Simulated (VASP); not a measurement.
Level of theory: revPBE GGA, VASP's PBE PAW potentials (set 64) (plane waves; VASP 6.6.1).

VASP input:

**POSCAR**
```
MoSe2
13.896860
  0.2393375194   0.0000000000   0.0000000000
 -0.1196687597   0.2072723622   0.0000000000
  0.0000000000   0.0000000000   1.0000000000
Mo Se
2 4
Direct
  0.0000000000   0.0000000000   0.2500000000
  0.0000000000   0.0000000000   0.7500000000
  0.3333330000   0.6666670000   0.3689500000
  0.6666670000   0.3333330000   0.6310500000
  0.6666670000   0.3333330000   0.8689500000
  0.3333330000   0.6666670000   0.1310500000
```

INCAR:
```
SYSTEM = MoSe2
PREC = Accurate; ENCUT = 300; LREAL = .False.
LASPH = .True.
EDIFF = 1E-6; NELM = 100; ALGO = Normal
LMAXMIX = 4
ISMEAR = 0; SIGMA = 0.01
GGA = RE
ISIF = 2
LWAVE = .False.; LCHARG = .False.
```

KPOINTS:
```
Automatic mesh
0
Gamma
6 6 2
0 0 0
```

POTCAR, in this order: Mo_sv Se (PBE.64 set). Program: vasp_std.

The resulting files:

**OUTCAR**
```
 ion  position               nearest neighbor table
   1  0.000  0.000  0.250-   3 2.53   6 2.53   3 2.53   6 2.53   3 2.53   6 2.53
   2  0.000  0.000  0.750-   4 2.53   5 2.53   4 2.53   5 2.53   4 2.53   5 2.53
   3  0.333  0.667  0.369-   1 2.53   1 2.53   1 2.53
   4  0.667  0.333  0.631-   2 2.53   2 2.53   2 2.53
   5  0.667  0.333  0.869-   2 2.53   2 2.53   2 2.53
   6  0.333  0.667  0.131-   1 2.53   1 2.53   1 2.53
  LATTYP: Found a hexagonal cell.
 ALAT       =     3.3260400000
 C/A-ratio  =     4.1781999014
 Subroutine PRICEL returns:
 Original cell was already a primitive cell.
 Subroutine GETGRP returns: Found 24 space group operations
The static configuration has the point symmetry D_3d.
 The point group associated with its full space group is D_6h.
The dynamic configuration has the point symmetry D_3d.
 Subroutine INISYM returns: Found 24 space group operations
 Subroutine IBZKPT returns following result:
 Found     14 irreducible k-points:

 Following reciprocal coordinates:
            Coordinates               Weight
  0.000000  0.000000  0.000000      1.000000
  0.166667 -0.000000  0.000000      6.000000
  0.333333  0.000000  0.000000      6.000000
  0.500000  0.000000  0.000000      3.000000
  0.166667  0.166667  0.000000      6.000000
  0.333333  0.166667  0.000000     12.000000
  0.333333  0.333333  0.000000      2.000000
  0.000000  0.000000  0.500000      1.000000
  0.166667 -0.000000  0.500000      6.000000
  0.333333  0.000000  0.500000      6.000000
  0.500000  0.000000  0.500000      3.000000
  0.166667  0.166667  0.500000      6.000000
  0.333333  0.166667  0.500000     12.000000
  0.333333  0.333333  0.500000      2.000000
   k-points           NKPTS =     14   k-points in BZ     NKDIM =     14   number of bands    NBANDS=     31
   number of dos      NEDOS =    301   number of ions     NIONS =      6
   total plane-waves  NPLWV =  32000
   dimension x,y,z NGX =    20 NGY =   20 NGZ =   80
...
```

**OSZICAR**
```
       N       E                     dE             d eps       ncg     rms          rms(c)
DAV:   1     0.291316334004E+03    0.29132E+03   -0.22828E+04  1108   0.101E+03
DAV:   2    -0.235822873154E+02   -0.31490E+03   -0.30818E+03  1118   0.294E+02
DAV:   3    -0.393029266947E+02   -0.15721E+02   -0.15583E+02  1069   0.571E+01
DAV:   4    -0.397071324951E+02   -0.40421E+00   -0.40298E+00  1115   0.832E+00
DAV:   5    -0.397183638680E+02   -0.11231E-01   -0.11226E-01  1146   0.120E+00    0.238E+01
DAV:   6    -0.385286544330E+02    0.11897E+01   -0.17028E+01   965   0.207E+01    0.762E+00
DAV:   7    -0.380977156459E+02    0.43094E+00   -0.95514E+00   974   0.143E+01    0.648E+00
DAV:   8    -0.377770353174E+02    0.32068E+00   -0.14285E+00  1160   0.609E+00    0.156E+00
DAV:   9    -0.377835980228E+02   -0.65627E-02   -0.13970E-01  1112   0.176E+00    0.882E-01
DAV:  10    -0.377807280331E+02    0.28700E-02   -0.28586E-02  1157   0.966E-01    0.137E-01
DAV:  11    -0.377814497234E+02   -0.72169E-03   -0.12431E-03  1038   0.179E-01    0.583E-02
DAV:  12    -0.377816107836E+02   -0.16106E-03   -0.53940E-04  1110   0.131E-01    0.217E-02
DAV:  13    -0.377816832395E+02   -0.72456E-04   -0.11073E-04  1043   0.481E-02    0.143E-02
DAV:  14    -0.377816923799E+02   -0.91403E-05   -0.28823E-05  1077   0.258E-02    0.418E-03
DAV:  15    -0.377816930177E+02   -0.63784E-06   -0.14955E-06   829   0.553E-03
   1 F= -.37781693E+02 E0= -.37781693E+02  d E =-.371437-138
```

File OUTCAR:
```
------------------------ aborting loop because EDIFF is reached ----------------------------------------
  FORCE on cell =-STRESS in cart. coord.  units (eV):
  Direction    XX          YY          ZZ          XY          YZ          ZX
  --------------------------------------------------------------------------------------
  Total        1.7728308      1.7728307      3.3422331     -0.0000000      0.0000000     -0.0000000
  in kB       21.3341650     21.3341630     40.2202797     -0.0000000      0.0000000     -0.0000000
  external PRESSURE =      27.6295359 kB  Pullay stress =       0.0000000 kB
  volume of cell :      133.14
      direct lattice vectors                 reciprocal lattice vectors
     3.326040000  0.000000000  0.000000000     0.300657839  0.173584893  0.000000000
    -1.663020000  2.880435000  0.000000000     0.000000000  0.347169785  0.000000000
     0.000000000  0.000000000 13.896860000     0.000000000  0.000000000  0.071958701
  FREE ENERGIE OF THE ION-ELECTRON SYSTEM (eV)
  ---------------------------------------------------
  free  energy   TOTEN  =       -37.7816930177 eV

  energy  without entropy=      -37.7816930177  energy(sigma->0) =      -37.78169302
```
(Selected blocks of OUTCAR.)

**OUTCAR**
```
 val. band max:        5.3321681217   @ k =   0.0000   0.0000   0.0000

 cond. band min:       6.4972088727   @ k =   0.3333   0.3333   0.0000


 Fermi energy:         5.5080353779

 k-point     1 :       0.0000    0.0000    0.0000
  band No.  band energies     occupation
      1     -55.7112      2.00000
      2     -55.7109      2.00000
      3     -29.8748      2.00000
      4     -29.8744      2.00000
      5     -29.7231      2.00000
      6     -29.7230      2.00000
      7     -29.7229      2.00000
      8     -29.7229      2.00000
      9      -9.1204      2.00000
     10      -9.0188      2.00000
     11      -8.1077      2.00000
     12      -7.9478      2.00000
     13      -0.5754      2.00000
     14      -0.0087      2.00000
     15       2.6666      2.00000
     16       2.8916      2.00000
     17       2.8916      2.00000
     18       2.8984      2.00000
     19       2.8984      2.00000
     20       3.8811      2.00000
     21       3.8811      2.00000
     22       3.8859      2.00000
     23       3.8860      2.00000
     24       4.1875      2.00000
     25       4.6055      2.00000
     26       5.3322      2.00000
     27       7.8885      0.00000
     28       7.8886      0.00000
     29       7.9552      0.00000
     30       7.9552      0.00000
     31       8.1650      0.00000

 k-point     2 :       0.1667   -0.0000    0.0000
  band No.  band energies     occupation
      1     -55.7057      2.00000
      2     -55.7056      2.00000
      3     -29.8621      2.00000
      4     -29.8619      2.00000
      5     -29.7832      2.00000
      6     -29.7832      2.00000
      7     -29.7368      2.00000
      8     -29.7368      2.00000
      9      -8.7642      2.00000
     10      -8.6666      2.00000
     11      -7.9111      2.00000
     12      -7.7681      2.00000
     13      -0.1562      2.00000
     14       0.3957      2.00000
     15       2.0569      2.00000
     16       2.0777      2.00000
     17       2.1031      2.00000
...
```

At this cut-off the stress carries a Pulay error, which pulls relaxed volumes low.

The structure comes from a computed database's MoSe2 entry; how it stands against other phases isn't given here. The cell was not relaxed at this level. The run is one of a series of settings (GGA = RE, POTCAR Mo_sv Se (PBE.64 set) against the base run), some of them coarse on purpose.
